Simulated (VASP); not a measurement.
A convergence study with VASP on BP (space group no. 216 when undisturbed): a few settings are varied, all else stays as given below, so the limit is that of these other settings. One atom is moved off its site, so that forces are finite.

```xyz
2
Lattice="0.0000 2.2814 2.2814 2.2814 0.0000 2.2814 2.2814 2.2814 0.0000" Properties=species:S:1:pos:R:3 pbc="T T T"
B      0.0289     0.0289     0.0289
P      1.1407     1.1407     1.1407
```

Method: PBE GGA, VASP's PBE PAW potentials (set 64) (plane waves; VASP 6.6.1). The last row used: 400 eV cut-off, 9×9×9 Γ-centred mesh, Fermi-Dirac smearing of 0.050 eV, potentials B P.

Gaps are read on the run's mesh, which can miss a band edge.

| setting | E (eV/atom) | pressure (GPa) | gap on the mesh (eV) | irreducible k-points |
|---|---|---|---|---|
| EDIFF = 1E-01 | -6.4557 | 2.65 | 1.091 | 85 |
| EDIFF = 1E-02 | -6.4519 | -1.57 | 1.031 | 85 |
| EDIFF = 1E-03 | -6.4521 | -1.67 | 1.029 | 85 |
| EDIFF = 1E-04 | -6.4522 | -1.42 | 1.036 | 85 |
| EDIFF = 1E-05 | -6.4522 | -1.46 | 1.036 | 85 |
| EDIFF = 1E-06 | -6.4522 | -1.46 | 1.036 | 85 |
| EDIFF = 1E-07 | -6.4522 | -1.46 | 1.036 | 85 |
| EDIFF = 1E-08 | -6.4522 | -1.46 | 1.036 | 85 |
| EDIFF = 1E-10 | -6.4522 | -1.46 | 1.036 | 85 |
| EDIFF = 1E-12 | -6.4522 | -1.46 | 1.036 | 85 |

Left out are rungs that failed or repeat a setting and relaxations that didn't move; long series are thinned to 24 rows.

The structure is a typed BP crystal (space group no. 216). The cell was not relaxed at this level, it is distorted from the ideal structure.
